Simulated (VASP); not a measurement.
All values below come from revPBE GGA, VASP's PBE PAW potentials (set 64) (plane waves; VASP).

The input files of a VASP run:

**KPOINTS**
```
Automatic mesh
0
Gamma
10 10 10
0 0 0
```

INCAR:
```
# general
SYSTEM = Be2C
PREC   = Accurate
ENCUT  = 520
LREAL  = .FALSE.
LASPH  = .TRUE.

# electronic loop
EDIFF  = 1E-7
NELM   = 100
ALGO   = Normal

# smearing
ISMEAR = -5

# functional
GGA    = RE

# ions
ISIF   = 2

# output
LWAVE  = .FALSE.
LCHARG = .TRUE.
LORBIT = 11
NEDOS  = 601

# other
LEFG   = .TRUE.
```

POSCAR:
```
Be2C
1
    0.0000000000     2.1786134785     2.1786134785
    2.1786134785     0.0000000000     2.1786134785
    2.1786134785     2.1786134785     0.0000000000
Be C
2 1
Direct
  0.2500000000   0.2500000000   0.2500000000
  0.7500000000   0.7500000000   0.7500000000
  0.0000000000   0.0000000000   0.0000000000
```

POTCAR, in this order: Be C (PBE.64 set). Program: vasp_std.

Output of the run:

File OSZICAR:
```
       N       E                     dE             d eps       ncg     rms          rms(c)
DAV:   1     0.567468416829E+01    0.56747E+01   -0.39579E+03   752   0.900E+02
DAV:   2    -0.172694497903E+02   -0.22944E+02   -0.22371E+02  1224   0.124E+02
DAV:   3    -0.176524515704E+02   -0.38300E+00   -0.38299E+00   920   0.168E+01
DAV:   4    -0.176543846808E+02   -0.19331E-02   -0.19331E-02  1208   0.120E+00
DAV:   5    -0.176543857926E+02   -0.11118E-05   -0.11118E-05   920   0.181E-02    0.531E+00
DAV:   6    -0.166599406818E+02    0.99445E+00   -0.40440E+00   776   0.112E+01    0.219E+00
DAV:   7    -0.166184432891E+02    0.41497E-01   -0.16003E-01  1128   0.320E+00    0.128E+00
DAV:   8    -0.166149016718E+02    0.35416E-02   -0.85940E-03   792   0.146E+00    0.170E-01
DAV:   9    -0.166149468939E+02   -0.45222E-04   -0.45098E-05  1184   0.648E-02    0.138E-01
DAV:  10    -0.166150403840E+02   -0.93490E-04   -0.27146E-04   816   0.128E-01    0.198E-02
DAV:  11    -0.166150322334E+02    0.81506E-05   -0.59754E-05   864   0.451E-02    0.361E-03
DAV:  12    -0.166150324379E+02   -0.20453E-06   -0.14211E-06   864   0.131E-02    0.142E-03
DAV:  13    -0.166150325152E+02   -0.77236E-07   -0.27713E-08   880   0.186E-03
   1 F= -.16615033E+02 E0= -.16615033E+02  d E =0.000000E+00
```

File OUTCAR:
```
------------------------ aborting loop because EDIFF is reached ----------------------------------------
  FORCE on cell =-STRESS in cart. coord.  units (eV):
  Direction    XX          YY          ZZ          XY          YZ          ZX
  --------------------------------------------------------------------------------------
  Total       -0.0374595     -0.0374595     -0.0374595     -0.0000000     -0.0000000     -0.0000000
  in kB       -2.9020322     -2.9020322     -2.9020322     -0.0000000     -0.0000000     -0.0000000
  external PRESSURE =      -2.9020322 kB  Pullay stress =       0.0000000 kB
  volume of cell :       20.68
      direct lattice vectors                 reciprocal lattice vectors
     0.000000000  2.178613478  2.178613478    -0.229503767  0.229503767  0.229503767
     2.178613478  0.000000000  2.178613478     0.229503767 -0.229503767  0.229503767
     2.178613478  2.178613478  0.000000000     0.229503767  0.229503767 -0.229503767
  FREE ENERGIE OF THE ION-ELECTRON SYSTEM (eV)
  ---------------------------------------------------
  free  energy   TOTEN  =       -16.6150325152 eV

  energy  without entropy=      -16.6150325152  energy(sigma->0) =      -16.61503252

 total charge

# of ion       s       p       d       tot
------------------------------------------
    1        0.422   0.818   0.000   1.240
    2        0.422   0.818   0.000   1.240
    3        0.810   1.680   0.000   2.489
--------------------------------------------------
tot          1.653   3.316   0.000   4.969

 Electric field gradients after diagonalization (V/A^2)
 (convention: |V_zz| > |V_xx| > |V_yy|)
----------------------------------------------------------------------
 ion       V_xx      V_yy      V_zz     asymmetry (V_yy - V_xx)/ V_zz
----------------------------------------------------------------------
   1      -0.000    -0.000     0.000       0.000
   2      -0.000    -0.000     0.000       0.000
   3      -0.000    -0.000     0.000       0.000
```
(Selected blocks of OUTCAR.)

The compound is Be2C in the antifluorite structure. It was relaxed first.
